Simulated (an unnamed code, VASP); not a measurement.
# Si2Ni: VASP beside the unnamed code

One calculation is typed for both programs; each brings its own data sets. How far apart do they land? The structure shown is the end of the unnamed-code relaxation below.

Program: the unnamed code. Level of theory: plane waves, with VASP 6.6.1 beside it; PBEsol. Results are calculated unless marked as measured.

### 1. The structure

It takes space group I4/mmm (No. 139, tetragonal). Conventional cell: a = 3.774 Å, b = 3.774 Å, c = 5.467 Å, α = 90.00°, β = 90.00°, γ = 90.00°. Nearest to Ni lie 8 Si at 2.33 Å. Si has 4 Ni at 2.33 Å nearest. Farther neighbours are not listed.

### 2. The unnamed code: relaxation, PBEsol

The unnamed code runs on its PAW soft_1 files.

This run makes the geometry at which the two programs are then compared.

The input, input.yaml:

```yaml
crystal:
  lattice:
    - [3.77379387, 0.0, 0.0]
    - [0.0, 3.77379387, 0.0]
    - [0.0, 0.0, 5.423204154]
  atoms:
    - { symbol: Ni, position: [0.0, 0.0, 0.0] }
    - { symbol: Ni, position: [0.5, 0.5, 0.5] }
    - { symbol: Si, position: [0.5, 0.0, 0.25] }
    - { symbol: Si, position: [0.5, 0.0, 0.75] }
    - { symbol: Si, position: [0.0, 0.5, 0.75] }
    - { symbol: Si, position: [0.0, 0.5, 0.25] }
kpoints:
  mp_grid: { grid: [11, 11, 8] }
scf:
  occupations: { method: fermi_dirac, width: 0.05 }
hamiltonian:
  xc: pbesol
  pseudopotentials: { kind: paw, paw: { folder: soft_1 }, xc_functional: pbe }
basis:
  ecutwfc: 600
output:
  forces: true
  stress: true
relax:
  f_tol: 0.005
  max_steps: 70
  cell: { stress_tol: 0.02, p_target: 0, fix: [a, b, alpha, beta, gamma] }
```

Started as:

```sh
$ dft run input.yaml --threads 4 --pin off --max-ram 10240MiB --backend cpu --events-out ev --progress --plain --runs-dir out
```

Numbers of over 12 decimals in the logs are rounded to 6 here.

What it wrote:

```text
Engine: dft, x86_64-unknown-linux-gnu
Pseudopotentials: kind: paw
Pseudopotential: Ni, paw, valence charge 18, recommended cutoff 420 eV (normal), soft_1/Ni.paw
Pseudopotential: Si, paw, valence charge 4, recommended cutoff 420 eV (normal), soft_1/Si.paw
Functional definition: PBEsol
  exchange = pbesol_x
  correlation = pbesol_c
Crystal: 6 atoms, lattice volume = 77.235 Å³
Basis set: ecut = 600 eV, 2565 PW (Γ), exchange–correlation on 64×64×90 points (8 copies of the dense FFT grid, shifted against one another)
Bands: 32, of which v1, the nominal top of the filled ones, is band 26 counted from 1 (25 counted from 0)
Symmetry: 32 space group operations
Space group: I4/mmm (ITA 139), of the structure as read, at distance tolerance 4.3e-5 Å
k-points: 105 of 968
Non-local potential: Ni, projectors of the file, l = 0: 3, l = 1: 2, l = 2: 3, l = 3: 1
Non-local potential: Si, projectors of the file, l = 0: 2, l = 1: 2, l = 2: 1
PAW form: soft (Blöchl's): semilocal exchange-correlation on the pseudo side does not see the compensation charge
PAW frozen core: Ni, regenerated for the run's functional, and the local potential with it (the file was generated under x = pbe(κ = 0.804, μ = 0.219515), c = pbe(β = 0.066725))
PAW frozen core: Si, regenerated for the run's functional, and the local potential with it (the file was generated under x = pbe(κ = 0.804, μ = 0.219515), c = pbe(β = 0.066725))
PAW one-centre angular grid: Ni, 590 points (default); XC on 64 Gauss nodes
PAW one-centre angular grid: Si, 110 points (default); XC on 64 Gauss nodes
Initial density: superposition of atomic densities (chi_scale 0.1, normalization cell, long waves kept (reshape's long-wave potential 0.00 eV rms))
Initial wavefunctions: pseudopotential atomic-orbital guess
Functional: x = pbesol(κ = 0.804, μ = 0.123457), c = pbesol(β = 0.046)
SCF iter   1: F=—  HF=-14100.351771 eV  |F-HF|=—  |Δ(HF+E_count)|=         —  Δρ=8.24e-2  dr2=7.14e0  ethr=3.10e-3  ⟨swp⟩=6.3  Hψ=16138  notcnv=0  defer=2
preconditioner: auto → Kerker (q_TF=auto, 2.554 Å⁻¹)  [metal: Δε(μ)=0.026 eV  Ē_g=8.166 eV  σ=0.050 eV  W_gap=0.13  n_scr=20 (ndim 8)  ℏωp=25.4 eV  f_vac=0.000  D(μ)=1.43/eV (n_scr^D=6)]
SCF iter   2: F=—  HF=-14099.345152 eV  |F-HF|=—  |Δ(HF+E_count)|=    1.01e0  Δρ=3.89e-2  dr2=2.05e0  ethr=3.10e-3  ⟨swp⟩=2.4  Hψ=5724  notcnv=0  defer=67
SCF iter   3: F=—  HF=-14098.737366 eV  |F-HF|=—  |Δ(HF+E_count)|=   6.08e-1  Δρ=2.60e-2  dr2=5.31e-1  ethr=3.10e-3  ⟨swp⟩=2.5  Hψ=5800  notcnv=0  defer=67
SCF iter   4: F=—  HF=-14098.655719 eV  |F-HF|=—  |Δ(HF+E_count)|=   8.16e-2  Δρ=9.98e-3  dr2=5.70e-2  ethr=1.02e-3  ⟨swp⟩=2.8  Hψ=5806  notcnv=0  defer=46
SCF iter   5: F=—  HF=-14098.656049 eV  |F-HF|=—  |Δ(HF+E_count)|=   3.30e-4  Δρ=6.10e-3  dr2=2.45e-2  ethr=1.10e-4  ⟨swp⟩=2.2  Hψ=5249  notcnv=0  defer=41
SCF iter   6: F=—  HF=-14098.655224 eV  |F-HF|=—  |Δ(HF+E_count)|=   8.24e-4  Δρ=2.96e-3  dr2=5.99e-3  ethr=4.72e-5  ⟨swp⟩=1.0  Hψ=3319  notcnv=0  defer=41
SCF iter   7: F=—  HF=-14098.654718 eV  |F-HF|=—  |Δ(HF+E_count)|=   5.06e-4  Δρ=3.78e-4  dr2=1.16e-4  ethr=1.15e-5  ⟨swp⟩=1.1  Hψ=3442  notcnv=0  defer=41
SCF iter   8: F=—  HF=-14098.654728 eV  |F-HF|=—  |Δ(HF+E_count)|=   1.02e-5  Δρ=3.52e-5  dr2=1.10e-6  ethr=2.24e-7  ⟨swp⟩=2.1  Hψ=5418  notcnv=0  defer=41
SCF iter   9: F=—  HF=-14098.654794 eV  |F-HF|=—  |Δ(HF+E_count)|=   6.54e-5  Δρ=7.00e-6  dr2=3.11e-8  ethr=1.92e-10  ⟨swp⟩=3.7  Hψ=15252  notcnv=0
SCF iter  10: F=-14098.654794 eV  HF=-14098.654794 eV  |F-HF|=1.00e-10  |Δ(HF+E_count)|=  3.67e-10  Δρ=1.03e-6  dr2=3.58e-10  ethr=5.98e-11  ⟨swp⟩=2.1  Hψ=10927  notcnv=0
SCF 1 converged in 10 iterations: F = -14098.654794 eV  dr2 = 3.58e-10
  greatest PAW one-centre occupation: 1.000 electrons in one spin orbital (limit 2), on the Ni atom at site 1 (counted from 0), in its partial waves of l = 1
relax step   1: F+E_penalty+E_count = -14098.65479369 eV  Δ(F+E_penalty+E_count) = +0.000e0 eV  max|allowed force component| = 2.082e-17 eV/Å  Δτ_max = 0.0000 Å  P = +2.079 GPa  Ω = 77.235 Å³  fix = [a, b, alpha, beta, gamma]  reactions: a +2.276, b +2.276 GPa  (10 SCF iters, dr2 threshold 1.00e-7 eV, accepted)
[...]
relax step   2: F+E_penalty+E_count = -14098.65704173 eV  Δ(F+E_penalty+E_count) = -2.248e-3 eV  max|allowed force component| = 2.313e-18 eV/Å  Δτ_max = 0.0000 Å  P = +1.463 GPa  Ω = 77.515 Å³  energy of the carried Pulay correction = -3.665e-5 eV  fix = [a, b, alpha, beta, gamma]  reactions: a +1.730, b +1.730 GPa  (6 SCF iters, dr2 threshold 6.00e-7 eV, accepted)
[...]
relax step   3: F+E_penalty+E_count = -14098.65800605 eV  Δ(F+E_penalty+E_count) = -9.643e-4 eV  max|allowed force component| = 1.619e-17 eV/Å  Δτ_max = 0.0000 Å  P = +0.724 GPa  Ω = 77.861 Å³  energy of the carried Pulay correction = -8.163e-5 eV  fix = [a, b, alpha, beta, gamma]  reactions: a +1.082, b +1.082 GPa  (6 SCF iters, dr2 threshold 6.00e-7 eV, accepted)
[...]
relax step   4: F+E_penalty+E_count = -14098.65808813 eV  Δ(F+E_penalty+E_count) = -8.208e-5 eV  max|allowed force component| = 2.776e-17 eV/Å  Δτ_max = 0.0000 Å  P = +0.724 GPa  Ω = 77.861 Å³  fix = [a, b, alpha, beta, gamma]  reactions: a +1.082, b +1.082 GPa  stress off target by 8.88e-3 GPa on what of the cell is left free  SCF on the basis re-selected at this cell (its energy is not comparable with the rows above)  (7 SCF iters)
basis re-selected at this cell: Δ(F+E_penalty+E_count) = -8.208e-5 eV, ΔP = -0.000 GPa vs the last step (what re-selecting the basis moved, of the pressure what is left beyond the Pulay correction that the steps carried, after the strain that the cell walked since its last selection, with what the two solves' SCF thresholds leave and, on support functions, any second-order correction that the steps lacked; it is no m [...]
SCF converged after 7 iterations
Free energy (F): -14098.658088 eV
Harris-Foulkes:  -14098.658088 eV  (|F-HF|=3.64e-12)
Internal energy: -14098.645431 eV  (E = F + TS)
E sigma→0 (E₀):  -14098.651759 eV
Entropy (-TS):   -0.012657 eV (-2.110 meV/atom)
Fermi energy:    13.359933 eV
--- Per-component energies (eV) ---
  E_band       = -685.420720
  E_kinetic    = 860.579265
  E_local      = -8375.293174  (includes V_loc(G=0)·N_el)
  E_nonlocal   = -149.696799
  E_hartree    = 4332.396205
  E_xc         = -457.340292
  E_vxc        = -494.529670  (∫ρ·V_xc dr)
  E_paw        = -5229.415710  (= ΣΔE_a)
  E_vpaw       = -1191.273442  (= ΣTr[D̂ρ^β])
  E_aug_tail   = 0.000555  (compensation charges beyond the density's cutoff)
  E_ewald      = -5080.396300
  E_core_change = 0.520821  (= ΣΔE_core)
  E_smearing   = -0.012657  (= −TS)
  E_closure    = 0.000000  (closes the sum)
  Σ components = -14098.658088   (vs F -14098.658088, Δ=0.00e0)
--- Forces (eV/Å), atoms counted from 1 ---
  atom   1  Ni    -0.00000000    -0.00000000     0.00000000
  atom   2  Ni     0.00000000     0.00000000     0.00000000
  atom   3  Si    -0.00000000    -0.00000000    -0.00000000
  atom   4  Si    -0.00000000    -0.00000000     0.00000000
  atom   5  Si    -0.00000000    -0.00000000    -0.00000000
  atom   6  Si    -0.00000000    -0.00000000    -0.00000000
  max |Σ_I F_I| component: 1.04e-16 eV/Å
--- Stress (GPa, compression-positive) ---
        1.081637       0.000000       0.000000
       -0.000000       1.081637       0.000000
        0.000000       0.000000       0.008880
  P = ⅓ Tr σ = 0.7241 GPa (7.241 kbar)
--- Relaxed structure (3 steps of the walk, 3 accepted, 1 SCFs on fresh bases) ---
  F+E_penalty+E_count = -14098.65808813 eV   max|allowed force component| = 2.776e-17 eV/Å   (the final SCF, on the basis selected at the relaxed cell)
  cell:  # Å, volume = 77.8605 Å³
    - [3.77379387, 0.0, 0.0]
    - [0.0, 3.77379387, 0.0]
    - [0.0, 0.0, 5.467151]
  atoms:
    - { symbol: Ni, position: [0, 0, 0] }
    - { symbol: Ni, position: [0.5, 0.5, 0.5] }
    - { symbol: Si, position: [0.5, 0, 0.25] }
    - { symbol: Si, position: [0.5, 0, 0.75] }
    - { symbol: Si, position: [0, 0.5, 0.75] }
    - { symbol: Si, position: [0, 0.5, 0.25] }
```

It took 16 s on 4 threads of Intel Xeon Platinum 8375C at 2.90GHz (Ice Lake), shared host; peak memory 0.73 GiB.

### 3. VASP: single point, PBEsol, pair 1

The same cell, functional, mesh and smearing now go to VASP, with its own data sets.

Lines of VASP's logs that name or quote its potential files are left out.

The input, INCAR:

```
SYSTEM = Si2Ni
PREC = Accurate
ENCUT = 600
EDIFF = 1E-06
NELM = 120
ISMEAR = -1
SIGMA = 0.05
LREAL = .FALSE.
ALGO = Normal
GGA = PS
NBANDS = 24
LASPH = .TRUE.
LORBIT = 11
LWAVE = .FALSE.
LCHARG = .FALSE.
ISIF = 2
GGA_COMPAT = .FALSE.
KPAR = 2
```

The input, POSCAR:

```
Si2Ni
1.0
    3.7737938700      0.0000000000      0.0000000000
    0.0000000000      3.7737938700      0.0000000000
    0.0000000000      0.0000000000      5.4671509581
Ni Si
2 4
Direct
    0.0000000000      0.0000000000      0.0000000000
    0.5000000000      0.5000000000      0.5000000000
    0.5000000000      0.0000000000      0.2500000000
    0.5000000000      0.0000000000      0.7500000000
    0.0000000000      0.5000000000      0.7500000000
    0.0000000000      0.5000000000      0.2500000000
```

The input, KPOINTS:

```
Automatic mesh
0
Gamma
11 11 8
0 0 0
```

The projector-augmented-wave data sets are Ni and Si (PBE family, release 64).

Started as:

```sh
$ mpirun -np 2 vasp_std
```

What it wrote:

```text
[banner, memory and clock lines left out]
running    2 mpi-ranks, on    1 nodes
 distrk:  each k-point on    1 cores,    2 groups
 distr:  one band on    1 cores,    1 groups

 POSCAR found type information on POSCAR NiSi
 POSCAR found :  2 types and       6 ions
|                                                                             |
|               ----> ADVICE to this user running VASP <----                  |
|                                                                             |
|     You enforced a specific xc type in the INCAR file but a different       |
|     [... a line on the potential file left out ...]
|     I HOPE YOU KNOW WHAT YOU ARE DOING!                                     |
|                                                                             |

 LDA part: xc-table for (Slater+PW92), standard interpolation
 POSCAR, INCAR and KPOINTS ok, starting setup
 FFT: planning ... GRIDC
 FFT: planning ... GRID_SOFT
 FFT: planning ... GRID
 WAVECAR not read
 entering main loop
       N       E                     dE             d eps       ncg     rms          rms(c)
DAV:   1     0.205937731174E+03    0.20594E+03   -0.17068E+04  5040   0.175E+03
DAV:   2    -0.265219659602E+02   -0.23246E+03   -0.22357E+03  5072   0.338E+02
DAV:   3    -0.420817047042E+02   -0.15560E+02   -0.15051E+02  6520   0.986E+01
DAV:   4    -0.425281524403E+02   -0.44645E+00   -0.44513E+00  6024   0.160E+01
DAV:   5    -0.425439121561E+02   -0.15760E-01   -0.15754E-01  6800   0.300E+00    0.245E+01
DAV:   6    -0.518977908081E+02   -0.93539E+01   -0.13944E+02  6280   0.208E+02    0.359E+01
DAV:   7    -0.382631923155E+02    0.13635E+02   -0.35300E+01  5960   0.126E+02    0.754E+00
DAV:   8    -0.381044903917E+02    0.15870E+00   -0.85839E+00  7640   0.378E+01    0.447E+00
DAV:   9    -0.379647074705E+02    0.13978E+00   -0.93891E-01  7168   0.147E+01    0.980E-01
DAV:  10    -0.379623782519E+02    0.23292E-02   -0.19057E-02  7240   0.170E+00    0.552E-01
DAV:  11    -0.379601599348E+02    0.22183E-02   -0.43445E-03  6176   0.390E-01    0.110E-01
DAV:  12    -0.379602212419E+02   -0.61307E-04   -0.36265E-04  7064   0.254E-01    0.844E-02
DAV:  13    -0.379601918817E+02    0.29360E-04   -0.27333E-04  7064   0.311E-01    0.226E-02
DAV:  14    -0.379601904884E+02    0.13933E-05   -0.26958E-05  7112   0.823E-02    0.405E-03
DAV:  15    -0.379601905762E+02   -0.87770E-07   -0.58177E-07  3848   0.638E-03
   1 F= -.37960191E+02 E0= -.37953744E+02  d E =-.128936E-01
```

Parts of OUTCAR (step 3):

```text
ion  position               nearest neighbor table
   1  0.000  0.000  0.000-   3 2.33   4 2.33   5 2.33   6 2.33   5 2.33   6 2.33   3 2.33   4 2.33

  LATTYP: Found a simple tetragonal cell.
 ALAT       =     3.7737938700
 C/A-ratio  =     1.4487147805

 Subroutine GETGRP returns: Found 16 space group operations
 (whereof 16 operations were pure point group operations)

The static configuration has the point symmetry D_4h.

 Found    105 irreducible k-points:

   k-points           NKPTS =    105   k-points in BZ     NKDIM =    105   number of bands    NBANDS=     24

   dimension x,y,z NGX =    30 NGY =   30 NGZ =   48
   dimension x,y,z NGXF=    60 NGYF=   60 NGZF=   96

   ENCUT  =  600.0 eV  44.10 Ry    6.64 a.u.   7.54  7.54 10.92*2*pi/ulx,y,z

   NELECT =      36.0000    total number of electrons

 k-points in reciprocal lattice and weights: Automatic mesh
   0.00000000  0.00000000  0.00000000       0.001
   0.09090909  0.00000000  0.00000000       0.004
   0.18181818  0.00000000  0.00000000       0.004
   0.27272727  0.00000000  0.00000000       0.004
   0.36363636  0.00000000  0.00000000       0.004
   0.45454545  0.00000000  0.00000000       0.004
   0.09090909  0.09090909  0.00000000       0.004
   0.18181818  0.09090909  0.00000000       0.008
   0.27272727  0.09090909  0.00000000       0.008
[...]
0.45454545  0.36363636  0.50000000       0.008
   0.45454545  0.45454545  0.50000000       0.004

 average (electrostatic) potential at core
       1 -81.9821       2 -81.9821       3 -79.4406       4 -79.4406       5 -79.4406
       6 -79.4406

 E-fermi :  10.5676

 k-point     1 :       0.0000    0.0000    0.0000
  band No.  band energies     occupation
    ...
     13       6.9954      2.00000
     14       7.0049      2.00000
     15       7.3908      2.00000
     16      10.2797      1.99371
     17      10.4254      1.88993
     18      11.9810      0.00000
     19      12.2037      0.00000
     20      12.2037      0.00000
     21      12.5105      0.00000
     22      12.6215      0.00000
    ...

 k-point     2 :       0.0909    0.0000    0.0000
  band No.  band energies     occupation
    ...
     13       6.9723      2.00000
     14       7.2697      2.00000
     15       7.4595      2.00000
     16      10.2838      1.99316
     17      10.4420      1.84981
     18      11.4128      0.00000
     19      11.5392      0.00000
     20      12.2301      0.00000
     21      12.2697      0.00000
     22      12.8589      0.00000
    ...

 k-point     3 :       0.1818    0.0000    0.0000
  band No.  band energies     occupation
    ...
     13       6.9511      2.00000
     14       7.5185      2.00000
     15       7.6662      2.00000
     16       9.6526      2.00000
     17      10.1085      1.99979
     18      10.7236      0.08457
     19      11.6089      0.00000
     20      12.3131      0.00000
     21      12.5057      0.00000
     22      13.2261      0.00000
    ...

  Total        0.5709355      0.5709355      0.0659247      0.0000000     -0.0000000     -0.0000000
  in kB       11.7484410     11.7484410      1.3565674      0.0000000     -0.0000000     -0.0000000
  external PRESSURE =       8.2844831 kB  Pullay stress =       0.0000000 kB

  energy-cutoff  :      600.00
  volume of cell :       77.86
      direct lattice vectors                 reciprocal lattice vectors
     3.773793870  0.000000000  0.000000000     0.264985326  0.000000000  0.000000000
     0.000000000  3.773793870  0.000000000     0.000000000  0.264985326  0.000000000
     0.000000000  0.000000000  5.467150958     0.000000000  0.000000000  0.182910625

 POSITION                                       TOTAL-FORCE (eV/Angst)
 -----------------------------------------------------------------------------------
      0.00000      0.00000      0.00000        -0.000000     -0.000000      0.000000
      1.88690      1.88690      2.73358         0.000000      0.000000     -0.000000
      1.88690      0.00000      1.36679        -0.000000     -0.000000      0.000000
      1.88690      0.00000      4.10036         0.000000     -0.000000      0.000000
      0.00000      1.88690      4.10036        -0.000000     -0.000000      0.000000
      0.00000      1.88690      1.36679         0.000000     -0.000000      0.000000
 -----------------------------------------------------------------------------------
    total drift:                                0.000000      0.000000      0.000000

  FREE ENERGIE OF THE ION-ELECTRON SYSTEM (eV)
  ---------------------------------------------------
  free  energy   TOTEN  =       -37.9601905762 eV

  energy  without entropy=      -37.9472969677  energy(sigma->0) =      -37.95374377

 total charge
# of ion       s       p       d       tot
------------------------------------------
    1        0.572   0.829   8.464   9.864
    2        0.572   0.829   8.464   9.864
    3        0.737   0.854   0.000   1.590
    4        0.737   0.854   0.000   1.590
    5        0.737   0.854   0.000   1.590
    6        0.737   0.854   0.000   1.590
--------------------------------------------------
tot          4.091   5.072  16.928  26.091

[... 3 further parts left out ...]
```

The run ends at a pressure of 0.83 GPa.

### 4. Differences

Known differences besides the potentials themselves: the data sets hold 52 valence electrons in the unnamed code (on its PAW soft_1 files) and 36 in VASP; the unnamed code makes its cores anew for this functional, VASP keeps those of its PBE data sets; the unnamed code's pressure holds a Pulay correction, VASP's none. Total energies have different zeros and are not compared.

Both answers:

| quantity | unnamed code | VASP | difference |
| --- | --- | --- | --- |
| pressure (GPa) | 0.72 | 0.83 | -0.10 |

### 5. The unnamed code: relaxation, PBEsol

This run makes the geometry at which the two programs are then compared. The cell compared in this pair holds 78.22 Å³, against 77.86 Å³ for the pair before.

The structure compared here is the end of the unnamed-code relaxation.

input.yaml: that of step 2 with these lines changed.

```diff
@@ -2,5 +2,5 @@
   lattice:
-    - [3.77379387, 0.0, 0.0]
-    - [0.0, 3.77379387, 0.0]
-    - [0.0, 0.0, 5.423204154]
+    - [3.811913, 0.0, 0.0]
+    - [0.0, 3.811913, 0.0]
+    - [0.0, 0.0, 5.390859]
   atoms:
```

Started as:

```sh
$ dft run input.yaml --threads 4 --pin off --max-ram 10240MiB --backend cpu --events-out ev --progress --plain --runs-dir out
```

What it wrote:

```text
[...]
Crystal: 6 atoms, lattice volume = 78.333 Å³
Basis set: ecut = 600 eV, 2589 PW (Γ), exchange–correlation on 64×64×90 points (8 copies of the dense FFT grid, shifted against one another)
Bands: 32, of which v1, the nominal top of the filled ones, is band 26 counted from 1 (25 counted from 0)
Symmetry: 32 space group operations
[...]
k-points: 105 of 968
[...]
cell:  # Å, volume = 78.2199 Å³
    - [3.811913, 0, 0]
    - [0, 3.811913, 0]
    - [0, 0, 5.383089]
  atoms:
    - { symbol: Ni, position: [0, 0, 0] }
    - { symbol: Ni, position: [0.500000, 0.500000, 0.5] }
    - { symbol: Si, position: [0.500000, 0, 0.25] }
    - { symbol: Si, position: [0.500000, 0, 0.75] }
    - { symbol: Si, position: [0, 0.500000, 0.75] }
    - { symbol: Si, position: [0, 0.500000, 0.25] }
[key lines of the parts left out:]
SCF converged after 9 iterations
Free energy (F): -14098.662964 eV
Fermi energy:    13.286144 eV
P = ⅓ Tr σ = 0.0607 GPa (0.607 kbar)
```

It took 17 s on 4 threads of Intel Xeon Platinum 8375C at 2.90GHz (Ice Lake), shared host; peak memory 0.74 GiB.

(Part 1 of 2 ends here.)

[Lines on the potential files, build, host, timing and source positions are cut from VASP's logs without a mark.]

[Logs are printed without paths, hosts, clocks, repeated set-up lines and the standing remarks that a program may print on its own settings, such as how far it seeks lower states.]

[Hosts, paths, dates, database ids (printed as entryN), source tags and the programs' standing remarks are cut or masked in the printed files.]

[VASP runs that did not converge can be left out without a line of their own.]
